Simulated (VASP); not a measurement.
An input for Quantum ESPRESSO's pw.x (written as the equivalent of a VASP run, and not itself run):

```
&CONTROL
  calculation = 'scf'
  pseudo_dir = './pseudo'
  outdir = './out'
  tprnfor = .true.
  tstress = .true.
/
&SYSTEM
  ibrav = 0
  nat = 2
  ntyp = 2
  ecutwfc = 86
  occupations = 'smearing'
  smearing = 'gaussian'
  degauss = 0.003675
  input_dft = 'pz'
/
&ELECTRONS
  conv_thr = 7.3e-09
  electron_maxstep = 100
/
ATOMIC_SPECIES
  Ba 137.327 Ba.upf
  Se 78.971 Se.upf
CELL_PARAMETERS angstrom
     0.0000000    3.2564885    3.2564885
     3.2564885    0.0000000    3.2564885
     3.2564885    3.2564885    0.0000000
ATOMIC_POSITIONS crystal
  Ba   0.0000000  0.0000000  0.0000000
  Se   0.5000000  0.5000000  0.5000000
K_POINTS automatic
  7 7 7 0 0 0
```

Q: Translate this input to VASP (INCAR, KPOINTS, POSCAR, choice of POTCAR).

A: Several could match; the one computed here: 
### INCAR
```
ALGO=Normal
EDIFF=1E-7
ENCUT=520
ISIF=2
ISMEAR=0
LASPH=.TRUE.
LCHARG=.FALSE.
LMAXMIX=4
LREAL=.FALSE.
LWAVE=.FALSE.
NELM=100
PREC=Accurate
SIGMA=0.05
SYSTEM=BaSe
```

File POSCAR:
```
BaSe
1
    0.0000000000     3.2564884671     3.2564884671
    3.2564884671     0.0000000000     3.2564884671
    3.2564884671     3.2564884671     0.0000000000
Ba Se
1 1
Direct
  0.0000000000   0.0000000000   0.0000000000
  0.5000000000   0.5000000000   0.5000000000
```

KPOINTS:
```
Automatic mesh
0
Gamma
7 7 7
0 0 0
```

POTCAR, in this order: Ba_sv Se (LDA.64 set). Program: vasp_std.

The two are equivalent in intent, not identical: the potentials are each code's own (VASP's PAW set, PseudoDojo norm-conserving files in pw.x), so ENCUT and ecutwfc are chosen apart and not converted; conv_thr bounds pw.x's estimated SCF error, while EDIFF bounds the energy change between steps.

The compound is BaSe in the rock salt structure. It was relaxed first.
